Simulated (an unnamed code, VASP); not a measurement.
# Cross-check of Ca5Mg5Si32Sn2O78 (glassy 73SiO2-11CaO-11MgO-5SnO2 (mol %)) between VASP and the unnamed code, part 2 of 2

Wanted: the spread between two codes on one cell, functional and k mesh. Of the first pair: The structure shown is the start of the unnamed-code relaxation below; VASP solves that cell, so the two are compared at the walk's first step.

VASP 6.6.1 and the unnamed code.

So far. Step 3 (VASP: single point, PBE, start cell, pair 1): The run ends at a pressure of 5.45 GPa, with forces up to 6.2 eV/Å.

## 6. VASP: single point, PBE, relaxed cell, pair 2

Level of this step: PBE; plane waves and PAW (Si, Ca_sv, Mg, Sn_d, O) (VASP).

The same cell, functional, mesh and smearing now go to VASP, with its own data sets.

INCAR reads:

```
SYSTEM = Ca5Mg5Si32Sn2O78
PREC = Accurate
ENCUT = 600
EDIFF = 1E-06
NELM = 120
ISMEAR = -1
SIGMA = 0.05
LREAL = Auto
ALGO = Normal
GGA = PE
NBANDS = 432
LORBIT = 11
LWAVE = .FALSE.
LCHARG = .FALSE.
ISIF = 2
LASPH = .TRUE.
GGA_COMPAT = .FALSE.
EFERMI = MIDGAP
NCORE = 4
```

POSCAR reads:

```
Ca5Mg5Si32Sn2O78
1.0
   12.2013620000     -0.1434650000      0.0651470000
   -0.1434650000     11.7892940000      0.0244270000
    0.0651470000      0.0244270000     11.7484600000
Si Ca Mg Sn O
32 5 5 2 78
Direct
    0.3286300000      0.5199700000      0.5977200000
    0.0475200000      0.6849600000      0.4628200000
    0.4725800000      0.9569800000      0.7208300000
    0.2150100000      0.3875700000      0.9195300000
    0.7945600000      0.3237800000      0.3753700000
    0.2992700000      0.5464000000      0.1889300000
    0.3965000000      0.2146800000      0.2843000000
    0.8072200000      0.3255800000      0.0992800000
    0.9367400000      0.6405100000      0.8921700000
    0.5106900000      0.0330400000      0.9712800000
    0.6311300000      0.4674600000      0.9773000000
    0.8695300000      0.1077300000      0.6977000000
    0.6958600000      0.7028500000      0.9990500000
    0.4314700000      0.2863900000      0.0286800000
    0.6301800000      0.1010800000      0.5798000000
    0.5938700000      0.0404900000      0.3233800000
    0.1040400000      0.4512000000      0.5766100000
    0.1143500000      0.3959500000      0.1678500000
    0.4459600000      0.8230900000      0.3309100000
    0.1329400000      0.1579300000      0.2727300000
    0.4387700000      0.5787200000      0.3915300000
    0.3357400000      0.6082200000      0.9500700000
    0.9445600000      0.1175700000      0.4524900000
    0.7869900000      0.7207900000      0.2384400000
    0.7305000000      0.0717600000      0.0985500000
    0.3536100000      0.8383000000      0.0829900000
    0.2313600000      0.0420100000      0.6514600000
    0.6700300000      0.5258200000      0.7138400000
    0.1386600000      0.9246700000      0.1932600000
    0.4709300000      0.6831500000      0.7464600000
[... 86 atom lines left out ...]
    0.2246900000      0.1726200000      0.6091600000
    0.8760000000      0.9748900000      0.7309600000
    0.3901800000      0.3977600000      0.5997500000
    0.1384100000      0.0277400000      0.7507800000
    0.6368300000      0.0275500000      0.0108000000
    0.0326900000      0.6672100000      0.9885300000
```

KPOINTS reads:

```
Automatic mesh
0
Gamma
1 1 1
0 0 0
```

Potentials, in the order of the species: Si, Ca_sv, Mg, Sn_d and O (PBE family, release 64).

The run is started by

```bash
> mpirun -np 16 vasp_gam
```

Output:

```text
[... set-up lines as in an earlier step ...]
 entering main loop
       N       E                     dE             d eps       ncg     rms          rms(c)
DAV:   1     0.868083104487E+04    0.86808E+04   -0.40853E+05   864   0.184E+03
DAV:   2     0.310144903690E+02   -0.86498E+04   -0.82266E+04  1040   0.460E+02
DAV:   3    -0.989833779193E+03   -0.10208E+04   -0.10068E+04   976   0.182E+02
DAV:   4    -0.103913354515E+04   -0.49300E+02   -0.48906E+02  1112   0.429E+01
[...]
DAV:  18    -0.912690946287E+03    0.14239E-05   -0.22837E-05  1248   0.886E-03    0.172E-02
DAV:  19    -0.912690944168E+03    0.21190E-05   -0.92562E-06   960   0.655E-03    0.933E-03
DAV:  20    -0.912690944130E+03    0.37791E-07   -0.49201E-06   952   0.475E-03
   1 F= -.91269094E+03 E0= -.91269094E+03  d E =-.175958E-14
```

Hardware: 16 MPI ranks of Intel Xeon Platinum 8259CL at 2.50GHz (Skylake/Cascade Lake), shared host.

From OUTCAR (step 6):

```text
  Total       -0.6483740     -0.7474105     -0.8457745      0.2052797      0.0103916     -0.1469898
  in kB       -0.6148032     -0.7087119     -0.8019829      0.1946509      0.0098536     -0.1393791
  external PRESSURE =      -0.7084994 kB  Pullay stress =       0.0000000 kB

 POSITION                                       TOTAL-FORCE (eV/Angst)
 -----------------------------------------------------------------------------------
      3.97408      6.09753      7.05640        -0.033996      0.029575      0.039970
      0.51169      8.07968      5.45725        -0.015346      0.008889      0.080986
      5.67579     11.23193      8.52281        -0.002526     -0.013117     -0.001275
      2.62772      4.56079     10.82654        -0.001703      0.000189     -0.014233
      9.67272      3.71232      4.46969         0.028992     -0.047507     -0.036563
      3.58542      6.40335      2.25248         0.058104     -0.017222      0.005050
[...]
4.38476     -0.03442      7.95961        -0.028188     -0.004411      0.001954
     10.84478     11.52698      5.34500        -0.006895     -0.003638     -0.009029
      5.61077      9.61429      8.75396         0.008862      0.007240     -0.014461
     10.36447      0.15392      0.74965         0.004724     -0.009509      0.004026
      5.25262     10.85241      0.33990        -0.000370      0.010954      0.002644
      6.47033      4.39313     11.72414         0.003411      0.000863      0.006723
      7.77689      4.93976      7.42712        -0.029300     -0.017380     -0.024083
[...]
-----------------------------------------------------------------------------------
    total drift:                                0.045633      0.001486      0.029033

  FREE ENERGIE OF THE ION-ELECTRON SYSTEM (eV)
  ---------------------------------------------------
  free  energy   TOTEN  =      -912.6909441302 eV

  energy  without entropy=     -912.6909441302  energy(sigma->0) =     -912.69094413

[... 1 part as in an earlier step ...]

[... 2 further parts left out ...]
[key lines of the parts left out:]
E-fermi :   3.4408
```

The run ends at a pressure of -0.07 GPa, with forces up to 0.12 eV/Å.

## 7. Comparison

What differs besides the data sets and the points named for the pairs above, as far as they apply: the data sets hold 724 valence electrons in the unnamed code (on its default PAW (the set named soft_2) files) and 684 in VASP; the cutoff is 420 eV in the unnamed code and 600 eV in VASP (PREC = Accurate, projectors in real space). Total energies have different zeros and are not compared.

Compared:

| quantity | unnamed code | VASP | difference |
| --- | --- | --- | --- |
| pressure (GPa) | 0.00 | -0.07 | +0.07 |
| gap on the k mesh (eV) | 3.606 | 3.591 | +0.015 |

Forces on 8 of the 122 atoms, those with the largest forces and the largest differences (eV/Å; atoms numbered as in POSCAR):

| atom | unnamed code x, y, z | VASP x, y, z |
| --- | --- | --- |
| Si17 | -0.010, -0.001, 0.004 | -0.063, 0.060, 0.051 |
| Si24 | -0.009, 0.019, 0.001 | -0.018, 0.079, -0.033 |
| Si27 | 0.013, 0.011, -0.018 | 0.065, -0.025, -0.054 |
| Si32 | 0.017, 0.002, 0.018 | 0.066, 0.054, -0.002 |
| O88 | -0.010, 0.001, -0.011 | -0.008, -0.079, -0.038 |
| O109 | 0.010, -0.008, 0.000 | 0.067, -0.067, -0.074 |
| O112 | -0.001, 0.006, 0.006 | -0.058, -0.032, -0.047 |
| O120 | -0.004, 0.001, 0.000 | -0.041, 0.030, 0.066 |

The forces differ by 24 meV/Å r.m.s., where the r.m.s. force is 0.008 eV/Å in the unnamed code and 0.026 eV/Å in VASP: the atoms lie near their places of rest in the unnamed code, so a percentage would say little (all taken over all components). A gap on the mesh is an upper bound, since the band edges may lie between its points.

## 8. Summary of results

```yaml
r_m_s_force_difference_single_point_pbe_start_cell_pair_1: 2.3 % of the r.m.s. force
r_m_s_force_difference_single_point_pbe_relaxed_cell_pair_2: 24 meV/Å
```

What this shows: The r.m.s. force difference is 24 meV/Å (single point, PBE, relaxed cell, pair 2), beyond the 12 meV/Å picked in this series as the mark of a large difference. The data sets hold unlike numbers of valence electrons (724 in the unnamed code and 684 in VASP), so part of the differences may come from the potentials. What causes the difference of the single point, PBE, relaxed cell, pair 2 pair stays open here. How closely two codes agree says nothing of how well the functional describes the real material.

[Lines on the potential files, build, host, timing and source positions are cut from VASP's logs without a mark.]

[Logs are printed without paths, hosts, clocks, repeated set-up lines and the standing remarks that a program may print on its own settings, such as how far it seeks lower states.]

[Hosts, paths, dates, database ids (printed as entryN), source tags and the programs' standing remarks are cut or masked in the printed files.]

[VASP runs that did not converge can be left out without a line of their own.]
